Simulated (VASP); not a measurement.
**VASP 6.6.1 run: KCaI3**

INCAR

```
ISIF = 2
BMIX = 0.0001
AMIX = 0.2
LREAL = .FALSE.
ISMEAR = -1
IBRION = -1
ENCUT = 520
EDIFF = 1E-7
LCHARG = .FALSE.
LWAVE = .FALSE.
NELM = 84
NSW = 0
PREC = Accurate
SIGMA = 0.02
LASPH = .TRUE.
NBANDS = 28
ISYM = -1
GGA = PE
```

KPOINTS

```
KPOINTS created by Atomic Simulation Environment
0
Gamma
4 4 4
0 0 0
```

POSCAR

```
K  Ca I
 1.0000000000000000
     6.1410212709107936    0.0000000000000000    0.0000000000000000
     0.0000000000000000    6.1410212709107936    0.0000000000000000
     0.0000000000000000    0.0000000000000000    6.1410212709107936
 K   Ca  I
   1   1   3
Cartesian
  0.0000000000000000 -0.0000000000000000  0.0000000000000000
  3.0705106354553968  3.0705106354553968  3.0705106354553968
  3.0705106354553968  3.0705106354553968  0.0000000000000000
  3.0705106354553968  0.0000000000000000  3.0705106354553968
  0.0000000000000000  3.0705106354553968  3.0705106354553968
```

The recommended PBE PAW datasets give the neutral cell 40 valence electrons.

Command

```
mpirun -np 1 vasp_std
```

OSZICAR

```
N       E                     dE             d eps       ncg     rms          rms(c)
DAV:   1     0.290503118787E+03    0.29050E+03   -0.16686E+04  3632   0.120E+03
DAV:   2     0.738803623623E+01   -0.28312E+03   -0.27712E+03  4460   0.281E+02
DAV:   3    -0.143694029506E+02   -0.21757E+02   -0.21697E+02  5640   0.690E+01
DAV:   4    -0.152883135712E+02   -0.91891E+00   -0.91509E+00  6188   0.130E+01
DAV:   5    -0.153124345245E+02   -0.24121E-01   -0.24117E-01  5212   0.148E+00    0.455E+00
DAV:   6    -0.151418004222E+02    0.17063E+00   -0.13226E-01  4860   0.145E+00    0.375E+00
DAV:   7    -0.150416695259E+02    0.10013E+00   -0.76143E-01  4724   0.327E+00    0.180E+00
DAV:   8    -0.150453420718E+02   -0.36725E-02   -0.82903E-02  4712   0.138E+00    0.334E-01
DAV:   9    -0.150446459150E+02    0.69616E-03   -0.33209E-03  5328   0.242E-01    0.156E-01
DAV:  10    -0.150448042012E+02   -0.15829E-03   -0.10167E-03  4904   0.155E-01    0.736E-02
DAV:  11    -0.150448827297E+02   -0.78529E-04   -0.19837E-04  5388   0.722E-02    0.493E-02
DAV:  12    -0.150448637790E+02    0.18951E-04   -0.54839E-05  4776   0.414E-02    0.123E-02
DAV:  13    -0.150448678008E+02   -0.40218E-05   -0.12495E-05  6056   0.163E-02    0.412E-03
DAV:  14    -0.150448677955E+02    0.53610E-08   -0.71021E-07  4768   0.534E-03
   1 F= -.15044868E+02 E0= -.15044868E+02  d E =-.376898E-11
```

From OUTCAR

```
k-points           NKPTS =     64   k-points in BZ     NKDIM =     64   number of bands    NBANDS=     28

   NELECT =      40.0000    total number of electrons

   dimension x,y,z NGX =    48 NGY =   48 NGZ =   48
   dimension x,y,z NGXF=    96 NGYF=   96 NGZF=   96

  energy-cutoff  :      520.00
  volume of cell :      231.59
      direct lattice vectors                 reciprocal lattice vectors
     6.141021271  0.000000000  0.000000000     0.162839364  0.000000000  0.000000000
     0.000000000  6.141021271  0.000000000     0.000000000  0.162839364  0.000000000
     0.000000000  0.000000000  6.141021271     0.000000000  0.000000000  0.162839364

 k-points in reciprocal lattice and weights: KPOINTS created by Atomic Simulation Env
   0.00000000  0.00000000  0.00000000       0.016
   0.25000000  0.00000000  0.00000000       0.016
   0.50000000  0.00000000  0.00000000       0.016
  -0.25000000  0.00000000  0.00000000       0.016
   0.00000000  0.25000000  0.00000000       0.016
   0.25000000  0.25000000  0.00000000       0.016
   0.50000000  0.25000000  0.00000000       0.016
  -0.25000000  0.25000000  0.00000000       0.016
   ...

 E-fermi :   0.9790

 k-point     1 :       0.0000    0.0000    0.0000
  band No.  band energies     occupation
      1     -39.4312      2.00000
      2     -29.4947      2.00000
      3     -20.4578      2.00000
      4     -20.4578      2.00000
      5     -20.4578      2.00000
      6     -12.9434      2.00000
      7     -12.9434      2.00000
      8     -12.9434      2.00000
      9     -10.8298      2.00000
     10     -10.3979      2.00000
     11     -10.3979      2.00000
     12      -1.5482      2.00000
     13      -1.5482      2.00000
     14      -1.5482      2.00000
     15      -0.1420      2.00000
     16      -0.1420      2.00000
     17      -0.1420      2.00000
     18       0.1679      2.00000
     19       0.1679      2.00000
     20       0.1679      2.00000
     21       3.7576      0.00000
     22       4.2271      0.00000
     23       4.2271      0.00000
     24       4.2271      0.00000
     25       4.9196      0.00000
     26       5.3612      0.00000
     27       5.3612      0.00000
     28       5.7380      0.00000

 k-point     2 :       0.2500    0.0000    0.0000
  band No.  band energies     occupation
      1     -39.4312      2.00000
      2     -29.4947      2.00000
      3     -20.4598      2.00000
      4     -20.4578      2.00000
      5     -20.4578      2.00000
      6     -12.9452      2.00000
      7     -12.9432      2.00000
      8     -12.9432      2.00000
      9     -10.7669      2.00000
     10     -10.4254      2.00000
     11     -10.3962      2.00000
     12      -1.5735      2.00000
     13      -1.4519      2.00000
     14      -1.4519      2.00000
     15      -0.3568      2.00000
     16      -0.3030      2.00000
     17      -0.3030      2.00000
     18      -0.2235      2.00000
     19       0.0827      2.00000
     20       0.0827      2.00000
     21       4.2770      0.00000
     22       4.3122      0.00000
     23       4.7108      0.00000
     24       4.7108      0.00000
     25       5.1343      0.00000
     26       5.3679      0.00000
     27       5.8558      0.00000
     28       6.2716      0.00000

 ...

  Total        0.4295427      0.4295371      0.4295488     -0.0000048      0.0000013     -0.0000011
  in kB        2.9716328      2.9715936      2.9716748     -0.0000332      0.0000087     -0.0000077
  external PRESSURE =       2.9716337 kB  Pullay stress =       0.0000000 kB

 POSITION                                       TOTAL-FORCE (eV/Angst)
 -----------------------------------------------------------------------------------
      0.00000      0.00000      0.00000         0.000000      0.000000     -0.000000
      3.07051      3.07051      3.07051         0.000000     -0.000000      0.000000
      3.07051      3.07051      0.00000        -0.000000      0.000000      0.000001
      3.07051      0.00000      3.07051        -0.000000     -0.000001     -0.000000
      0.00000      3.07051      3.07051         0.000000      0.000000     -0.000000
 -----------------------------------------------------------------------------------
    total drift:                               -0.000000      0.000000     -0.000000

  FREE ENERGIE OF THE ION-ELECTRON SYSTEM (eV)
  ---------------------------------------------------
  free  energy   TOTEN  =       -15.0448677955 eV

  energy  without entropy=      -15.0448677955  energy(sigma->0) =      -15.04486780
```

It converged. Results: gap between bands v and c on the k mesh 3.27 eV; least direct gap on the k mesh 3.59 eV; pressure 0.3 GPa. Band v is the last that the valence electrons fill when counted band by band, and c is the next.

On sound settings PBE gives a gap of 3.27 eV on its mesh and a pressure of 0.3 GPa for the intended cell.

The run took about 7.3 min on one core of a shared host (Intel Xeon Platinum 8488C) and held 0.61 GiB at most.
